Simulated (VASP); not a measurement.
The input files of a VASP run:

### INCAR
```
! general
SYSTEM  = Au
PREC    = Accurate
ENCUT   = 480
LREAL   = .FALSE.
LASPH   = .TRUE.

! electronic loop
EDIFF   = 1E-7
NELM    = 100
ALGO    = Normal
LMAXMIX = 6

! smearing
ISMEAR  = 1
SIGMA   = 0.1

! functional
GGA     = PE

! ions
ISIF    = 2

! output
LWAVE   = .FALSE.
LCHARG  = .FALSE.
```

File KPOINTS:
```
Automatic mesh
0
Gamma
14 14 14
0 0 0
```

**POSCAR**
```
Au
2.9376970
  0.0000000000   0.7071067177   0.7071067177
  0.7177133185   0.0000000000   0.7071067177
  0.7177133185   0.7071067177   0.0000000000
Au
1
Cart
  0.0000000000   0.0000000000   0.0000000000
```

POTCAR, in this order: Au (PBE.64 set). Program: vasp_std.

### Question
Translate this PBE calculation to Quantum ESPRESSO's pw.x.

### Answer
One equivalent input (not run):
```
&CONTROL
  calculation = 'scf'
  pseudo_dir = './pseudo'
  outdir = './out'
  tprnfor = .true.
  tstress = .true.
/
&SYSTEM
  ibrav = 0
  nat = 1
  ntyp = 1
  ecutwfc = 76
  occupations = 'smearing'
  smearing = 'methfessel-paxton'
  degauss = 0.00735
  input_dft = 'pbe'
/
&ELECTRONS
  conv_thr = 7.3e-09
  electron_maxstep = 100
/
ATOMIC_SPECIES
  Au 196.967 Au.upf
CELL_PARAMETERS angstrom
     0.0000000    2.0772653    2.0772653
     2.1084243    0.0000000    2.0772653
     2.1084243    2.0772653    0.0000000
ATOMIC_POSITIONS crystal
  Au   0.0000000  0.0000000  0.0000000
K_POINTS automatic
  14 14 14 0 0 0
```
What does not carry over: the potentials are each code's own (VASP's PAW set, PseudoDojo norm-conserving files in pw.x), so ENCUT and ecutwfc are chosen apart and not converted; conv_thr bounds pw.x's estimated SCF error, while EDIFF bounds the energy change between steps.

The compound is Au in the fcc structure. This cell was strained or had an atom moved on purpose.
